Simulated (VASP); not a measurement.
# A VASP study of FeGe2 (PBEsol + U): structure first, properties next, part 2 of 13

Wanted: the relaxed cell of FeGe2 and its properties. The start is a computed cell from the Materials Project.

VASP 6.6.1, plane waves and PAW; the level of theory is named at each step.

Still holding for the runs below: The k-mesh is coarse for a metal. A U on the itinerant d states of such a compound is hard to justify; it moves the bands at the Fermi level and favours large moments.

So far. Step 2 (Magnetic order: ferromagnetic): The run ends ferromagnetic with a largest moment of 2.88 μB, and the mesh shows no gap.

## (3) Magnetic order: antiferromagnetic within the cell

This step: PBEsol, DFT+U (Fe d 5 eV), spin-polarised from an antiferromagnetic start; plane waves and PAW (Fe, Ge_d) (VASP 6.6.1).

Next, a pattern with opposite moments.

The input, INCAR:

```
SYSTEM = FeGe2
PREC = Accurate
ENCUT = 410
EDIFF = 1E-06
NELM = 100
ISMEAR = 0
SIGMA = 0.05
LREAL = .FALSE.
ALGO = Normal
GGA = PS
NBANDS = 47
ISPIN = 2
MAGMOM = 3 -3 0 0 0 0
LDAU = .TRUE.
LDAUTYPE = 2
LDAUL = 2 -1
LDAUU = 5 0
LDAUJ = 0 0
LDAUPRINT = 1
LASPH = .TRUE.
LMAXMIX = 4
LORBIT = 11
LWAVE = .FALSE.
LCHARG = .FALSE.
KPAR = 8
ISIF = 2
```

The input, POSCAR:

```
FeGe2
1.0
   -2.9595565636      2.9595565636      2.4514030100
    2.9595565636     -2.9595565636      2.4514030100
    2.9595565636      2.9595565636     -2.4514030100
Fe Ge
2 4
Direct
    0.7500000000      0.7500000000      0.0000000000
    0.2500000000      0.2500000000      0.0000000000
    0.1548926100      0.6548926100      0.8097852200
    0.3451073900      0.1548926100      0.5000000000
    0.6548926100      0.8451073900      0.5000000000
    0.8451073900      0.3451073900      0.1902147800
```

The input, KPOINTS:

```
Automatic mesh
0
Gamma
6 6 6
0 0 0
```

PAW data sets: Fe and Ge_d (PBE family, release 64).

Command:

```
$ mpirun -np 8 vasp_std
```

What it wrote:

```text
[banner, memory and clock lines left out]
running    8 mpi-ranks, on    1 nodes
 distrk:  each k-point on    1 cores,    8 groups
 distr:  one band on    1 cores,    1 groups

 POSCAR found type information on POSCAR FeGe
 POSCAR found :  2 types and       6 ions
 [... a notice as in an earlier step ...]

 [... a notice as in an earlier step ...]

 LDA part: xc-table for (Slater+PW92), standard interpolation
 POSCAR, INCAR and KPOINTS ok, starting setup
 FFT: planning ... GRIDC
 FFT: planning ... GRID_SOFT
 FFT: planning ... GRID
 WAVECAR not read
 entering main loop
       N       E                     dE             d eps       ncg     rms          rms(c)
DAV:   1     0.676865948825E+03    0.67687E+03   -0.27318E+04  6740   0.373E+03
DAV:   2     0.101303011030E+03   -0.57556E+03   -0.54931E+03  5640   0.832E+02
DAV:   3    -0.235487625943E+02   -0.12485E+03   -0.12129E+03  5829   0.226E+02
DAV:   4    -0.317331045625E+02   -0.81843E+01   -0.80885E+01  6503   0.681E+01
DAV:   5    -0.319127455857E+02   -0.17964E+00   -0.17948E+00  6375   0.116E+01    0.209E+01
DAV:   6    -0.357026265762E+02   -0.37899E+01   -0.52224E+01  6369   0.751E+01    0.345E+01
DAV:   7    -0.292111092641E+02    0.64915E+01   -0.35064E+01  6146   0.589E+01    0.696E+00
DAV:   8    -0.294571635655E+02   -0.24605E+00   -0.23155E+00  7146   0.760E+00    0.471E+00
DAV:   9    -0.294684687918E+02   -0.11305E-01   -0.41238E-01  7589   0.517E+00    0.158E+00
DAV:  10    -0.294990406155E+02   -0.30572E-01   -0.14915E-01  7148   0.223E+00    0.759E-01
DAV:  11    -0.295363317929E+02   -0.37291E-01   -0.11648E-01  6770   0.157E+00    0.441E-01
DAV:  12    -0.295489222273E+02   -0.12590E-01   -0.25671E-02  6938   0.640E-01    0.375E-01
DAV:  13    -0.295592891599E+02   -0.10367E-01   -0.27395E-02  7514   0.665E-01    0.305E-01
DAV:  14    -0.295672149036E+02   -0.79257E-02   -0.21359E-02  8117   0.549E-01    0.270E-01
DAV:  15    -0.295771154005E+02   -0.99005E-02   -0.38952E-02  7748   0.713E-01    0.287E-01
DAV:  16    -0.295803358921E+02   -0.32205E-02   -0.58069E-03  7303   0.330E-01    0.281E-01
DAV:  17    -0.295850386769E+02   -0.47028E-02   -0.11451E-02  7807   0.458E-01    0.264E-01
DAV:  18    -0.295953728553E+02   -0.10334E-01   -0.27746E-01  7722   0.223E+00    0.224E-01
DAV:  19    -0.295966697250E+02   -0.12969E-02   -0.47507E-02  7568   0.126E+00    0.108E-01
DAV:  20    -0.295956706293E+02    0.99910E-03   -0.73248E-03  7261   0.421E-01    0.177E-01
DAV:  21    -0.295973763269E+02   -0.17057E-02   -0.54675E-03  7429   0.372E-01    0.118E-01
DAV:  22    -0.295983664381E+02   -0.99011E-03   -0.11353E-02  7730   0.477E-01    0.285E-02
DAV:  23    -0.295984303214E+02   -0.63883E-04   -0.19149E-03  7299   0.193E-01    0.268E-02
DAV:  24    -0.295983926187E+02    0.37703E-04   -0.37367E-04  6406   0.863E-02    0.299E-02
DAV:  25    -0.295984128686E+02   -0.20250E-04   -0.34952E-05  5252   0.384E-02    0.255E-02
DAV:  26    -0.295984432504E+02   -0.30382E-04   -0.64234E-05  5967   0.384E-02    0.173E-02
DAV:  27    -0.295984769082E+02   -0.33658E-04   -0.19217E-04  6146   0.564E-02    0.103E-02
DAV:  28    -0.295984791756E+02   -0.22674E-05   -0.13098E-05  5521   0.188E-02    0.764E-03
DAV:  29    -0.295984840556E+02   -0.48799E-05   -0.17146E-05  5638   0.180E-02    0.468E-03
DAV:  30    -0.295984866499E+02   -0.25944E-05   -0.18293E-05  5684   0.188E-02    0.168E-03
DAV:  31    -0.295984867830E+02   -0.13301E-06   -0.23050E-06  3921   0.673E-03
   1 F= -.29598487E+02 E0= -.29597500E+02  d E =-.197350E-02  mag=    -0.0000
```

Elapsed: 44 s, on 8 MPI ranks of Intel Xeon 6975P-C (Granite Rapids), shared host; peak memory 2.5 GiB.

From OUTCAR (step 3):

```text
 Found     30 irreducible k-points:

   k-points           NKPTS =     30   k-points in BZ     NKDIM =     30   number of bands    NBANDS=     47

   NELECT =      72.0000    total number of electrons

atom =   1  type =  1  l = 2

 onsite density matrix

spin component  1

  0.9150  0.0000 -0.0000  0.0000  0.0000
  0.0000  0.9313  0.0000  0.0000 -0.0000
 -0.0000  0.0000  0.8924 -0.0000 -0.0000
  0.0000  0.0000 -0.0000  0.9313  0.0000
  0.0000 -0.0000 -0.0000  0.0000  0.8869

spin component  2

  0.2975  0.0000 -0.0000  0.0000 -0.0000
  0.0000  0.1297  0.0000  0.0000 -0.0000
 -0.0000  0.0000  0.6466 -0.0000 -0.0000
  0.0000  0.0000 -0.0000  0.1297 -0.0000
 -0.0000 -0.0000 -0.0000 -0.0000  0.7013

 occupancies and eigenvectors

  o =  0.1297  v =  0.0000  0.0000  0.0000  0.0000  0.0000  0.0000  0.2498 -0.0000 -0.9683  0.0000      0.0000  0.0000  0.0000  0.0000  0.0000  0.0000  0.0000  0.0000  0.0000  0.0000
  o =  0.1297  v =  0.0000  0.0000  0.0000  0.0000  0.0000  0.0000  0.9683 -0.0000  0.2498  0.0000      0.0000  0.0000  0.0000  0.0000  0.0000  0.0000  0.0000  0.0000  0.0000  0.0000
  o =  0.2975  v =  0.0000  0.0000  0.0000  0.0000  0.0000  1.0000  0.0000  0.0000  0.0000  0.0000      0.0000  0.0000  0.0000  0.0000  0.0000  0.0000  0.0000  0.0000  0.0000  0.0000
  o =  0.6466  v =  0.0000  0.0000  0.0000  0.0000  0.0000  0.0000 -0.0000 -1.0000  0.0000 -0.0000      0.0000  0.0000  0.0000  0.0000  0.0000  0.0000  0.0000  0.0000  0.0000  0.0000
  o =  0.7013  v =  0.0000  0.0000  0.0000  0.0000  0.0000  0.0000 -0.0000 -0.0000  0.0000  1.0000      0.0000  0.0000  0.0000  0.0000  0.0000  0.0000  0.0000  0.0000  0.0000  0.0000
  o =  0.8869  v =  0.0000  0.0000  0.0000 -0.0000 -1.0000  0.0000  0.0000  0.0000  0.0000  0.0000      0.0000  0.0000  0.0000  0.0000  0.0000  0.0000  0.0000  0.0000  0.0000  0.0000
  o =  0.8924  v =  0.0000  0.0000 -1.0000 -0.0000 -0.0000  0.0000  0.0000  0.0000  0.0000  0.0000      0.0000  0.0000  0.0000  0.0000  0.0000  0.0000  0.0000  0.0000  0.0000  0.0000
  o =  0.9150  v =  1.0000  0.0000  0.0000  0.0000  0.0000  0.0000  0.0000  0.0000  0.0000  0.0000      0.0000  0.0000  0.0000  0.0000  0.0000  0.0000  0.0000  0.0000  0.0000  0.0000
  o =  0.9313  v =  0.0000 -0.8754 -0.0000 -0.4835 -0.0000  0.0000  0.0000  0.0000  0.0000  0.0000      0.0000  0.0000  0.0000  0.0000  0.0000  0.0000  0.0000  0.0000  0.0000  0.0000
  o =  0.9313  v =  0.0000  0.4835  0.0000 -0.8754  0.0000  0.0000  0.0000  0.0000  0.0000  0.0000      0.0000  0.0000  0.0000  0.0000  0.0000  0.0000  0.0000  0.0000  0.0000  0.0000

atom =   2  type =  1  l = 2

 onsite density matrix

spin component  1

  0.2975  0.0000 -0.0000  0.0000 -0.0000
  0.0000  0.1297  0.0000  0.0000  0.0000
 -0.0000  0.0000  0.6466 -0.0000  0.0000
  0.0000  0.0000 -0.0000  0.1297  0.0000
 -0.0000  0.0000  0.0000  0.0000  0.7013

spin component  2

  0.9150 -0.0000 -0.0000  0.0000 -0.0000
 -0.0000  0.9313  0.0000  0.0000 -0.0000
 -0.0000  0.0000  0.8924 -0.0000  0.0000
  0.0000  0.0000 -0.0000  0.9313  0.0000
 -0.0000 -0.0000  0.0000  0.0000  0.8869

 occupancies and eigenvectors

  o =  0.1297  v =  0.0000 -0.3196  0.0000 -0.9475  0.0000  0.0000  0.0000  0.0000  0.0000  0.0000      0.0000  0.0000  0.0000  0.0000  0.0000  0.0000  0.0000  0.0000  0.0000  0.0000
  o =  0.1297  v =  0.0000  0.9475 -0.0000 -0.3196  0.0000  0.0000  0.0000  0.0000  0.0000  0.0000      0.0000  0.0000  0.0000  0.0000  0.0000  0.0000  0.0000  0.0000  0.0000  0.0000
  o =  0.2975  v =  1.0000  0.0000  0.0000  0.0000  0.0000  0.0000  0.0000  0.0000  0.0000  0.0000      0.0000  0.0000  0.0000  0.0000  0.0000  0.0000  0.0000  0.0000  0.0000  0.0000
  o =  0.6466  v =  0.0000 -0.0000 -1.0000  0.0000 -0.0000  0.0000  0.0000  0.0000  0.0000  0.0000      0.0000  0.0000  0.0000  0.0000  0.0000  0.0000  0.0000  0.0000  0.0000  0.0000
  o =  0.7013  v =  0.0000 -0.0000 -0.0000  0.0000  1.0000  0.0000  0.0000  0.0000  0.0000  0.0000      0.0000  0.0000  0.0000  0.0000  0.0000  0.0000  0.0000  0.0000  0.0000  0.0000
  o =  0.8869  v =  0.0000  0.0000  0.0000  0.0000  0.0000  0.0000 -0.0000  0.0000  0.0000 -1.0000      0.0000  0.0000  0.0000  0.0000  0.0000  0.0000  0.0000  0.0000  0.0000  0.0000
  o =  0.8924  v =  0.0000  0.0000  0.0000  0.0000  0.0000  0.0000 -0.0000  1.0000 -0.0000  0.0000      0.0000  0.0000  0.0000  0.0000  0.0000  0.0000  0.0000  0.0000  0.0000  0.0000
  o =  0.9150  v =  0.0000  0.0000  0.0000  0.0000  0.0000  1.0000  0.0000  0.0000  0.0000  0.0000      0.0000  0.0000  0.0000  0.0000  0.0000  0.0000  0.0000  0.0000  0.0000  0.0000
  o =  0.9313  v =  0.0000  0.0000  0.0000  0.0000  0.0000  0.0000  0.9997  0.0000 -0.0254 -0.0000      0.0000  0.0000  0.0000  0.0000  0.0000  0.0000  0.0000  0.0000  0.0000  0.0000
  o =  0.9313  v =  0.0000  0.0000  0.0000  0.0000  0.0000  0.0000  0.0254  0.0000  0.9997  0.0000      0.0000  0.0000  0.0000  0.0000  0.0000  0.0000  0.0000  0.0000  0.0000  0.0000

 E-fermi :   7.8393

 spin component 1
 k-point     1 :       0.0000    0.0000    0.0000
  band No.  band energies     occupation
    ...
     34       5.4728      1.00000
     35       5.8492      1.00000
     36       5.8492      1.00000
     37       5.9153      1.00000
     38       6.6831      1.00000
     39       8.0006      0.00000
     40      10.2406      0.00000
     41      10.9685      0.00000
     42      10.9686      0.00000
     43      12.1431      0.00000
    ...

 k-point     2 :       0.1667   -0.0000    0.0000
  band No.  band energies     occupation
    ...
     34       5.7491      1.00000
     35       5.9409      1.00000
     36       6.6486      1.00000
     37       7.1528      1.00000
     38       7.5729      1.00000
     39       8.9247      0.00000
     40      10.2012      0.00000
     41      10.5643      0.00000
     42      11.2265      0.00000
     43      11.8677      0.00000
    ...

 k-point     3 :       0.3333   -0.0000    0.0000
  band No.  band energies     occupation
    ...
     32       5.4598      1.00000
     33       5.9173      1.00000
     34       6.5656      1.00000
     35       6.7465      1.00000
     36       7.2671      1.00000
     37       8.2608      0.00000
     38       9.1273      0.00000
     39       9.9646      0.00000
     40      10.3107      0.00000
     41      10.8037      0.00000
    ...

 k-point     4 :       0.5000   -0.0000    0.0000
  band No.  band energies     occupation
    ...
     32       5.2345      1.00000
     33       6.1931      1.00000
     34       7.1782      1.00000
     35       7.2635      1.00000
     36       7.3351      1.00000
     37       9.2295      0.00000
     38       9.6791      0.00000
     39      10.0774      0.00000
     40      10.4367      0.00000
     41      11.1414      0.00000
    ...

  Total        4.5383197      4.5383197      2.2514307      0.0000000     -0.0000000      0.0000000
  in kB       84.6598839     84.6598839     41.9992149      0.0000000     -0.0000000      0.0000000
  external PRESSURE =      70.4396609 kB  Pullay stress =       0.0000000 kB

 POSITION                                       TOTAL-FORCE (eV/Angst)
 -----------------------------------------------------------------------------------
      0.00000      0.00000      3.67710        -0.000000     -0.000000     -0.000000
      0.00000      0.00000      1.22570        -0.000000     -0.000000     -0.000000
      3.87638      0.91683     -0.00000         0.117946      0.117946     -0.000000
      0.91683      2.04273      0.00000         0.117946     -0.117946     -0.000000
      2.04273      0.91683      2.45140        -0.117946      0.117946     -0.000000
     -0.91683      2.04273      2.45140        -0.117946     -0.117946      0.000000
 -----------------------------------------------------------------------------------
    total drift:                               -0.000000     -0.000000      0.000000

  FREE ENERGIE OF THE ION-ELECTRON SYSTEM (eV)
  ---------------------------------------------------
  free  energy   TOTEN  =       -29.5984867830 eV

  energy  without entropy=      -29.5965132877  energy(sigma->0) =      -29.59750004

 total charge
# of ion       s       p       d       tot
------------------------------------------
    1        0.433   0.551   6.429   7.413
    2        0.433   0.551   6.429   7.413
    3        1.189   1.109  10.060  12.359
    4        1.189   1.109  10.060  12.359
    5        1.189   1.109  10.060  12.359
    6        1.189   1.109  10.060  12.359
--------------------------------------------------
tot          5.623   5.539  53.101  64.263

 magnetization (x)
# of ion       s       p       d       tot
------------------------------------------
    1        0.034   0.017   2.649   2.700
    2       -0.034  -0.017  -2.649  -2.700
    3        0.000   0.000   0.000   0.000
    4        0.000   0.000   0.000   0.000
    5        0.000   0.000   0.000   0.000
    6        0.000   0.000   0.000   0.000
--------------------------------------------------
tot          0.000   0.000   0.000   0.000

[... 8 parts as in an earlier step ...]

[... 4 further parts left out ...]
```

At this level the cell is under a pressure of 7.0 GPa, so at these settings it is away from equilibrium.

Numbers from this step:

- SCF cycles: 31
- bands: 47
- free energy (TOTEN): -29.60 eV
- energy at zero smearing: -29.60 eV
- Fermi energy: 7.839 eV
- pressure: 7.044 GPa

Spin moment in the PAW sphere by atom:

| atom | spin moment in the PAW sphere (μB) |
| --- | --- |
| Fe1 | 2.70 |
| Fe2 | -2.70 |
| Ge3 | 0.00 |
| Ge4 | 0.00 |
| Ge5 | 0.00 |
| Ge6 | 0.00 |

Force by atom:

| atom | x (eV/Å) | y (eV/Å) | z (eV/Å) | size |
| --- | --- | --- | --- | --- |
| Fe1 | 0.000 | 0.000 | 0.000 | 0.000 |
| Fe2 | 0.000 | 0.000 | 0.000 | 0.000 |
| Ge3 | 0.118 | 0.118 | 0.000 | 0.167 |
| Ge4 | 0.118 | -0.118 | 0.000 | 0.167 |
| Ge5 | -0.118 | 0.118 | 0.000 | 0.167 |
| Ge6 | -0.118 | -0.118 | 0.000 | 0.167 |

The energy lies +52.0 meV an atom from the first pattern. The run ends antiferromagnetic with a largest moment of 2.70 μB, and the mesh shows no gap.

(Continued in part 3 of 13.)

[Lines on the potential files, build, host, timing and source positions are cut from VASP's logs without a mark.]

[Logs are printed without paths, hosts, clocks, repeated set-up lines and the standing remarks that a program may print on its own settings, such as how far it seeks lower states.]

[Hosts, paths, dates, database ids (printed as entryN), source tags and the programs' standing remarks are cut or masked in the printed files.]

[A measured line is paired with the nearest computed mode of its activity, which favours agreement.]

[In band tables of VASP the shares of atoms and orbitals are scaled to a sum of 1 inside the atoms' spheres.]
